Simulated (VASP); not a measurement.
The cell holds one Os (hcp) (1 0 -1 0) slab, with vacuum along c, ions free to move until forces fall under 0.03 eV/Å, no reconstruction beyond this cell, dipole correction on.

Given:

```
Os
1.0
    4.34160     0.00000     0.00000
    0.00000     2.75542     0.00000
    0.00000     0.00000    29.45728
Os
12
Direct
  0.25000   0.50000   0.31059
  0.75000   0.00000   0.28813
  0.25000   0.00000   0.39147
  0.75000   0.50000   0.36478
  0.25000   0.50000   0.47293
  0.75000   0.00000   0.44631
  0.25000   0.00000   0.55369
  0.75000   0.50000   0.52707
  0.25000   0.50000   0.63522
  0.75000   0.00000   0.60853
  0.25000   0.00000   0.71187
  0.75000   0.50000   0.68941
```

The numbers are results of PBE GGA, VASP's PBE PAW potentials (set 64) (plane waves; VASP 6.6.1), not measurements. Numerical set-up: 400 eV cut-off, 7×10×1 Γ-centred mesh, first-order Methfessel-Paxton smearing of 0.10 eV, potentials Os.

Slab and bulk use different k-meshes, so the surface energy is good to a few per cent at best. Unless said otherwise, spin-orbit coupling is left out, though it shifts the bands of the heavy elements here.

### Question
Predict its surface energy, work function, band gap (on the k-mesh).

### Answer

The surface energy is 3.46 J/m^2 and the work function is 5.16 eV. The band gap (on the k-mesh) is none (metal, semimetal or under 0.01 eV).

The cell is a thin slab with vacuum, built from Os (hcp): (100) face.
